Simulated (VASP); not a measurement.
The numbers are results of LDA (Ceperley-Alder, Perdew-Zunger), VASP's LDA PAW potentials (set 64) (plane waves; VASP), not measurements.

VASP input:

**INCAR**
```
# general
SYSTEM  = Ge
PREC    = Accurate
ENCUT   = 400
LREAL   = F
LASPH   = T

# electronic loop
EDIFF   = 1E-6
NELM    = 100
ALGO    = Normal
LMAXMIX = 4

# smearing
ISMEAR  = 1
SIGMA   = 0.1

# ions
ISIF    = 2

# output
LWAVE   = T
LCHARG  = F
LORBIT  = 11
```

### KPOINTS
```
Automatic mesh
0
Gamma
6 8 8
0 0 0
```

### KPOINTS_OPT
```
k-points along high-symmetry lines
15
Line-mode
Reciprocal
  0.000000   0.000000   0.000000 ! GAMMA
  0.500000   0.500000   0.000000 ! S

  0.000000   0.000000   0.000000 ! GAMMA
  0.000000   0.000000   0.500000 ! Z

  0.000000   0.000000   0.000000 ! GAMMA
  0.500000   0.000000   0.000000 ! X

  0.000000   0.000000   0.000000 ! GAMMA
  0.000000   0.500000   0.000000 ! Y

  0.000000   0.000000   0.000000 ! GAMMA
  0.500000   0.000000   0.500000 ! U

  0.000000   0.000000   0.000000 ! GAMMA
  0.000000   0.500000   0.500000 ! T

  0.500000   0.500000   0.000000 ! S
  0.500000   0.500000   0.500000 ! R

  0.000000   0.000000   0.500000 ! Z
  0.500000   0.500000   0.500000 ! R
```

**POSCAR**
```
Ge
5.5562290
  1.0000000272   0.0000000000   0.0000000000
  0.0000000000   0.7085776918   0.0000000000
  0.0000000000   0.0000000000   0.7199152503
Ge
4
direct
  0.0010898982   0.0000000000   0.0000000000
  0.2489101018   0.0000000000   0.5000000000
  0.5010898982   0.5000000000   0.5000000000
  0.7489101018   0.5000000000   0.0000000000
```

POTCAR, in this order: Ge_d (LDA.64 set). Program: vasp_std.

Output of the run:

File OSZICAR:
```
       N       E                     dE             d eps       ncg     rms          rms(c)
DAV:   1     0.450388820254E+03    0.45039E+03   -0.25567E+04  7352   0.408E+03
DAV:   2     0.538462209917E+02   -0.39654E+03   -0.39052E+03  6616   0.749E+02
DAV:   3    -0.177319893232E+02   -0.71578E+02   -0.71077E+02  7421   0.201E+02
DAV:   4    -0.210761970266E+02   -0.33442E+01   -0.33390E+01  7523   0.526E+01
DAV:   5    -0.211413899428E+02   -0.65193E-01   -0.65181E-01  7721   0.800E+00    0.489E+00
DAV:   6    -0.208905832221E+02    0.25081E+00   -0.11799E-01  7493   0.225E+00    0.281E+00
DAV:   7    -0.207631860660E+02    0.12740E+00   -0.20963E-01  7006   0.251E+00    0.192E-01
DAV:   8    -0.207648425910E+02   -0.16565E-02   -0.14107E-02  7885   0.104E+00    0.850E-02
DAV:   9    -0.207649600740E+02   -0.11748E-03   -0.27215E-04  7746   0.107E-01    0.257E-02
DAV:  10    -0.207649531159E+02    0.69580E-05   -0.18204E-05  8202   0.518E-02    0.133E-02
DAV:  11    -0.207649528317E+02    0.28419E-06   -0.39060E-06  5684   0.202E-02
   1 F= -.20764953E+02 E0= -.20764913E+02  d E =-.118616E-03
       N       E                     dE             ncg
       N       E                     dE             ncg
```

**OUTCAR**
```
------------------------ aborting loop because EDIFF is reached ----------------------------------------
  FORCE on cell =-STRESS in cart. coord.  units (eV):
  Direction    XX          YY          ZZ          XY          YZ          ZX
  --------------------------------------------------------------------------------------
  Total        0.7411614      0.9793087     -0.1296501      0.0000000      0.0000000      0.0000000
  in kB       13.5710701     17.9316777     -2.3739633      0.0000000      0.0000000      0.0000000
  external PRESSURE =       9.7095948 kB  Pullay stress =       0.0000000 kB
  volume of cell :       87.50
      direct lattice vectors                 reciprocal lattice vectors
     5.556229151  0.000000000  0.000000000     0.179978178  0.000000000  0.000000000
     0.000000000  3.937019920  0.000000000     0.000000000  0.253999223  0.000000000
     0.000000000  0.000000000  4.000013991     0.000000000  0.000000000  0.249999126
 POSITION                                       TOTAL-FORCE (eV/Angst)
 -----------------------------------------------------------------------------------
      0.00606      0.00000      0.00000         0.009570     -0.000000      0.000000
      1.38300      0.00000      2.00001        -0.009570     -0.000000      0.000000
      2.78417      1.96851      2.00001         0.009570      0.000000      0.000000
      4.16112      1.96851      0.00000        -0.009570     -0.000000      0.000000
 -----------------------------------------------------------------------------------
    total drift:                                0.000000      0.000000      0.000000
  FREE ENERGIE OF THE ION-ELECTRON SYSTEM (eV)
  ---------------------------------------------------
  free  energy   TOTEN  =       -20.7649528317 eV

  energy  without entropy=      -20.7648342156  energy(sigma->0) =      -20.76491329

 total charge

# of ion       s       p       d       tot
------------------------------------------
    1        1.137   1.301  10.028  12.466
    2        1.137   1.301  10.028  12.466
    3        1.137   1.301  10.028  12.466
    4        1.137   1.301  10.028  12.466
--------------------------------------------------
tot          4.550   5.202  40.112  49.864
```
(Selected blocks of OUTCAR.)

The material is Ge in the diamond structure. This is a periodic bulk cell without vacuum, strained as a (110) film would be: -1 % along each of the in-plane axes a and b, with c as the film's normal. The strains are counted from a reference cell that was itself slightly off cubic, so a/b isn't exactly √2. The four-atom cell holds two primitive cells, so bands along the KPOINTS_OPT lines are folded.
